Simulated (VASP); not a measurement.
**Si2Mo: Mo into a neighbouring Mo vacancy**

How hard is this move in Si2Mo: Mo into a neighbouring Mo vacancy? Both ends are relaxed first, then a band of images between them. The start is a cell from a database of measured crystal structures.

Calculated with VASP 6.6.1; PBEsol; plane waves and PAW (Mo, Si).

The database entry behind the starting cell is an old determination (1927), so it need not match the best structure at ambient conditions.

## (1) The host crystal

It takes space group I4/mmm (No. 139, tetragonal). The conventional cell has a = 3.200 Å, b = 3.200 Å, c = 7.861 Å, α = 90.00°, β = 90.00°, γ = 90.00°. Nearest to Mo lie 10 Si at 2.62 Å. Si has 5 Si at 2.61 to 2.63 Å and 5 Mo at 2.62 Å nearest. Farther neighbours are not listed.

Structure file:

```cif
data_structure
_symmetry_space_group_name_H-M 'P 1'
_symmetry_Int_Tables_number 1
_cell_length_a 4.5353
_cell_length_b 4.5353
_cell_length_c 4.5353
_cell_angle_alpha 138.684
_cell_angle_beta 138.684
_cell_angle_gamma 59.857
_cell_volume 40.25
loop_
_atom_site_label
_atom_site_type_symbol
_atom_site_fract_x
_atom_site_fract_y
_atom_site_fract_z
_atom_site_occupancy
Mo1 Mo 0.00000 0.00000 0.00000 1
Si2 Si 0.66700 0.66700 0.00000 1
Si3 Si 0.33300 0.33300 0.00000 1
```

## (2) Relax the host

The later steps need the crystal at this functional's own lattice; a raised cutoff keeps the stress reliable while the cell changes.

File INCAR:

```
SYSTEM = Si2Mo
PREC = Accurate
ENCUT = 350
EDIFF = 1E-06
NELM = 120
ISMEAR = 0
SIGMA = 0.1
LREAL = .FALSE.
ALGO = Normal
GGA = PS
NBANDS = 13
LASPH = .TRUE.
LORBIT = 11
LWAVE = .FALSE.
LCHARG = .FALSE.
KPAR = 3
IBRION = 2
NSW = 40
ISIF = 3
EDIFFG = -0.02
POTIM = 0.4
```

File POSCAR:

```
Si2Mo
1.0
   -1.6000000000      1.6000000000      3.9305000000
    1.6000000000     -1.6000000000      3.9305000000
    1.6000000000      1.6000000000     -3.9305000000
Mo Si
1 2
Direct
    0.0000000000      0.0000000000      0.0000000000
    0.6670000000      0.6670000000      0.0000000000
    0.3330000000      0.3330000000      0.0000000000
```

File KPOINTS:

```
Automatic mesh
0
Gamma
8 8 8
0 0 0
```

Potentials, in the order of the species: Mo and Si (PBE family, release 64).

The run is started by

```sh
$ mpirun -np 3 vasp_std
```

The log of the run:

```text
[banner, memory and clock lines left out]
running    3 mpi-ranks, on    1 nodes
 distrk:  each k-point on    1 cores,    3 groups
 distr:  one band on    1 cores,    1 groups

 POSCAR found type information on POSCAR MoSi
 POSCAR found :  2 types and       3 ions
|                                                                             |
|               ----> ADVICE to this user running VASP <----                  |
|                                                                             |
|     You enforced a specific xc type in the INCAR file but a different       |
|     [... a line on the potential file left out ...]
|     I HOPE YOU KNOW WHAT YOU ARE DOING!                                     |
|                                                                             |

 LDA part: xc-table for (Slater+PW92), standard interpolation
 POSCAR, INCAR and KPOINTS ok, starting setup
 FFT: planning ... GRIDC
 FFT: planning ... GRID_SOFT
 FFT: planning ... GRID
 WAVECAR not read
 entering main loop
       N       E                     dE             d eps       ncg     rms          rms(c)
DAV:   1     0.148395074517E+02    0.14840E+02   -0.46214E+03  1574   0.666E+02
DAV:   2    -0.246782657696E+02   -0.39518E+02   -0.36233E+02  1922   0.144E+02
DAV:   3    -0.261202340194E+02   -0.14420E+01   -0.14177E+01  1982   0.250E+01
DAV:   4    -0.261322524542E+02   -0.12018E-01   -0.12015E-01  1761   0.248E+00
DAV:   5    -0.261323829354E+02   -0.13048E-03   -0.13045E-03  1983   0.234E-01    0.226E+01
DAV:   6    -0.253254865973E+02    0.80690E+00   -0.34256E+00  1888   0.120E+01    0.613E+00
DAV:   7    -0.251819254631E+02    0.14356E+00   -0.56776E-01  1819   0.545E+00    0.550E+00
DAV:   8    -0.251288089550E+02    0.53117E-01   -0.89492E-02  1893   0.219E+00    0.458E-01
DAV:   9    -0.251286130139E+02    0.19594E-03   -0.27726E-03  1788   0.439E-01    0.305E-01
DAV:  10    -0.251284268602E+02    0.18615E-03   -0.50414E-04  1864   0.132E-01    0.755E-02
DAV:  11    -0.251283965348E+02    0.30325E-04   -0.10027E-04  1815   0.685E-02    0.313E-02
DAV:  12    -0.251283973025E+02   -0.76774E-06   -0.38547E-06  1829   0.145E-02
   1 F= -.25128397E+02 E0= -.25127993E+02  d E =-.251284E+02
 curvature:   0.00 expect dE= 0.000E+00 dE for cont linesearch  0.000E+00
 trial: gam= 0.00000 g(F)=  0.106E-01 g(S)=  0.246E-01 ort = 0.000E+00 (trialstep = 0.100E+01)
 search vector abs. value=  0.352E-01
 bond charge predicted
       N       E                     dE             d eps       ncg     rms          rms(c)
DAV:   1    -0.251433341487E+02   -0.14938E-01   -0.64998E-01  1654   0.571E+00    0.233E+00
DAV:   2    -0.251332233771E+02    0.10111E-01   -0.32626E-02  1804   0.141E+00    0.686E-01
DAV:   3    -0.251309929403E+02    0.22304E-02   -0.43306E-03  1822   0.468E-01    0.507E-01
DAV:   4    -0.251302862117E+02    0.70673E-03   -0.11881E-03  1842   0.251E-01    0.647E-02
DAV:   5    -0.251302894621E+02   -0.32504E-05   -0.23224E-05  1753   0.406E-02    0.438E-02
DAV:   6    -0.251302922333E+02   -0.27712E-05   -0.13288E-05  1719   0.189E-02    0.788E-03
DAV:   7    -0.251302912628E+02    0.97056E-06   -0.20539E-06  1185   0.997E-03
   2 F= -.25130291E+02 E0= -.25129938E+02  d E =-.189396E-02
[...]
3 F= -.25137861E+02 E0= -.25137503E+02  d E =-.946363E-02
[...]
4 F= -.25139900E+02 E0= -.25139546E+02  d E =-.203942E-02
 trial-energy change:   -0.002039  1 .order   -0.002048   -0.003572   -0.000525
 step:   1.0659(harm=  1.0627)  dis= 0.00943  next Energy=   -25.139946 (dE=-0.209E-02)
 bond charge predicted
       N       E                     dE             d eps       ncg     rms          rms(c)
DAV:   1    -0.251399495648E+02   -0.49015E-04   -0.12660E-03  1569   0.232E-01    0.347E-02
DAV:   2    -0.251399467150E+02    0.28498E-05   -0.69750E-05  1830   0.662E-02    0.107E-02
DAV:   3    -0.251399455155E+02    0.11995E-05   -0.27471E-06  1577   0.131E-02    0.640E-03
DAV:   4    -0.251399447630E+02    0.75252E-06   -0.90457E-07   857   0.611E-03
   5 F= -.25139945E+02 E0= -.25139590E+02  d E =-.208383E-02
 curvature:  -0.59 expect dE=-0.246E-04 dE for cont linesearch -0.838E-08
 trial: gam= 0.00024 g(F)=  0.677E-07 g(S)=  0.418E-04 ort =-0.788E-05 (trialstep = 0.938E+00)
 search vector abs. value=  0.419E-04
 reached required accuracy - stopping structural energy minimisation
```

Wall time 16 s (3 MPI ranks of Intel Xeon Platinum 8488C (Sapphire Rapids), shared host); peak memory 0.49 GiB.

The logs omit lines about the potential files and the build; timing stands in the text.

OUTCAR, selected parts (step 2):

```text
ion  position               nearest neighbor table
   1  0.000  0.000  0.000-   2 2.62   3 2.62   2 2.62   3 2.62   2 2.62   3 2.62   3 2.62   2 2.62
                             2 2.62   3 2.62
   2  0.667  0.667  0.000-   3 2.61   3 2.61   3 2.61   3 2.61   1 2.62   1 2.62   1 2.62   1 2.62
                             1 2.62   3 2.63
   3  0.333  0.333  0.000-   2 2.61   2 2.61   2 2.61   2 2.61   1 2.62   1 2.62   1 2.62   1 2.62
                             1 2.62   2 2.63

  LATTYP: Found a body centered tetragonal cell.
 ALAT       =     3.2000000000
 C/A-ratio  =     2.4565625000

 Subroutine GETGRP returns: Found 16 space group operations
 (whereof 16 operations were pure point group operations)

The static configuration has the point symmetry D_4h.

 Found     59 irreducible k-points:

   k-points           NKPTS =     59   k-points in BZ     NKDIM =     59   number of bands    NBANDS=     13

   dimension x,y,z NGX =    28 NGY =   28 NGZ =   28
   dimension x,y,z NGXF=    56 NGYF=   56 NGZF=   56

   ENCUT  =  350.0 eV  25.72 Ry    5.07 a.u.   6.92  6.92  6.92*2*pi/ulx,y,z

   NELECT =      14.0000    total number of electrons

 k-points in reciprocal lattice and weights: Automatic mesh
   0.00000000  0.00000000  0.00000000       0.002
   0.12500000  0.00000000  0.00000000       0.016
   0.25000000  0.00000000  0.00000000       0.016
   0.37500000  0.00000000 -0.00000000       0.016
   0.50000000  0.00000000  0.00000000       0.008
   0.12500000  0.12500000  0.00000000       0.016
   0.25000000  0.12500000  0.00000000       0.031
   0.37500000  0.12500000  0.00000000       0.031
   0.50000000  0.12500000  0.00000000       0.031
[...]
-0.37500000 -0.37500000  0.37500000       0.004
   0.50000000  0.50000000  0.50000000       0.002

 average (electrostatic) potential at core
       1 -32.7996       2 -79.2979       3 -79.2979

 E-fermi :  10.0568

 k-point     1 :       0.0000    0.0000    0.0000
  band No.  band energies     occupation
    ...
      2       3.6213      2.00000
      3       6.7072      2.00000
      4       6.9473      2.00000
      5       7.4464      2.00000
      6       7.4464      2.00000
      7      10.4567      0.00000
      8      13.3420      0.00000
      9      13.3781      0.00000
     10      13.7382      0.00000
     11      13.7382      0.00000
    ...

 k-point     2 :       0.1250    0.0000    0.0000
  band No.  band energies     occupation
    ...
      3       5.8791      2.00000
      4       6.9538      2.00000
      5       7.6341      2.00000
      6       7.8203      2.00000
      7       9.7306      2.00000
      8      12.4555      0.00000
      9      12.7670      0.00000
     10      13.9480      0.00000
     11      14.3566      0.00000
     12      14.8086      0.00000
    ...

 k-point     3 :       0.2500    0.0000    0.0000
  band No.  band energies     occupation
    ...
      3       5.0158      2.00000
      4       6.6304      2.00000
      5       7.9223      2.00000
      6       8.0464      2.00000
      7       8.7854      2.00000
      8      11.6726      0.00000
      9      12.4058      0.00000
     10      14.3426      0.00000
     11      14.5590      0.00000
     12      15.6237      0.00000
    ...

  Total       -0.0171035     -0.0171035      0.0516069      0.0000000      0.0000000      0.0000000
  in kB       -0.6892249     -0.6892249      2.0796215      0.0000000      0.0000000      0.0000000
  external PRESSURE =       0.2337239 kB  Pullay stress =       0.0000000 kB

  energy-cutoff  :      350.00
  volume of cell :       39.76
      direct lattice vectors                 reciprocal lattice vectors
    -1.595169386  1.595169386  3.906257261     0.000000000  0.313446336  0.127999762
     1.595169386 -1.595169386  3.906257261     0.313446336  0.000000000  0.127999762
     1.595169386  1.595169386 -3.906257261     0.313446336  0.313446336  0.000000000

 POSITION                                       TOTAL-FORCE (eV/Angst)
 -----------------------------------------------------------------------------------
      1.59517      1.59517     -3.90626         0.000000      0.000000      0.000000
      0.00000      0.00000      5.19405        -0.000000     -0.000000      0.000937
      0.00000      0.00000      2.61847        -0.000000     -0.000000     -0.000937
 -----------------------------------------------------------------------------------
    total drift:                               -0.000000     -0.000000      0.000000

  FREE ENERGIE OF THE ION-ELECTRON SYSTEM (eV)
  ---------------------------------------------------
  free  energy   TOTEN  =       -25.1399447630 eV

  energy  without entropy=      -25.1392357211  energy(sigma->0) =      -25.13959024

 reached required accuracy - stopping structural energy minimisation

 total charge
# of ion       s       p       d       tot
------------------------------------------
    1        0.416   0.595   4.676   5.687
    2        0.741   0.884   0.000   1.625
    3        0.741   0.884   0.000   1.625
--------------------------------------------------
tot          1.899   2.363   4.676   8.937

[... 3 further parts left out ...]
```

The PAW data sets were made with PBE, which is usual practice but a small mismatch for other functionals. The data set Mo keeps the semicore shell frozen, which is cheaper and a little less accurate. The run keeps the 16 symmetry operations of its start, so it cannot find a distortion of lower symmetry.

Step by step:

| step | energy less that of the first step (eV) | largest force (eV/Å) | pressure (GPa) | volume (Å³) |
| --- | --- | --- | --- | --- |
| 1 | 0.0000 | 0.3701 | -3.08 | 40.25 |
| 2 | -0.0019 | 0.0091 | 4.29 | 39.06 |
| 3 | -0.0095 | 0.1888 | 0.70 | 39.61 |
| 4 | -0.0115 | 0.0273 | 0.12 | 39.74 |
| 5 | -0.0115 | 0.0009 | 0.02 | 39.76 |

| conventional cell, symmetrised | before | after | change |
| --- | --- | --- | --- |
| a (Å) | 3.200 | 3.190 | -0.3 % |
| b (Å) | 3.200 | 3.190 | -0.3 % |
| c (Å) | 7.861 | 7.813 | -0.6 % |
| volume (Å³/atom) | 13.42 | 13.25 | -1.2 % |

The atoms that moved most (Å, as changes of fractional coordinates times the final cell):

| atom | dx | dy | dz | length |
| --- | --- | --- | --- | --- |
| Si2 | 0.000 | 0.000 | -0.017 | 0.017 |
| Si3 | 0.000 | 0.000 | 0.017 | 0.017 |

Final coordinates:

```
Mo Si
1.0
    -1.59517    1.59517    3.90626
     1.59517   -1.59517    3.90626
     1.59517    1.59517   -3.90626
Mo Si
1 2
Direct
  0.00000 0.00000 0.00000
  0.66484 0.66484 0.00000
  0.33516 0.33516 0.00000
```

This step gave:

```yaml
electronic_cycles: 33
electrons: 14
free_energy_toten: -25.14 eV
energy_at_zero_smearing: -25.14 eV
fermi_energy: 10.06 eV
labelled_metallic_from_the_levels_on_this_mesh: yes
```

The run ended after 5 ionic steps, 0.012 eV below its first step, once forces and stress met EDIFFG = -0.02.

[end of part 1 of 4]

[Lines on the potential files, build, host, timing and source positions are cut from VASP's logs without a mark.]

[Logs are printed without paths, hosts, clocks, repeated set-up lines and the standing remarks that a program may print on its own settings, such as how far it seeks lower states.]

[Hosts, paths, dates, database ids (printed as entryN), source tags and the programs' standing remarks are cut or masked in the printed files.]

[Runs that stopped without an error message from VASP are left out.]
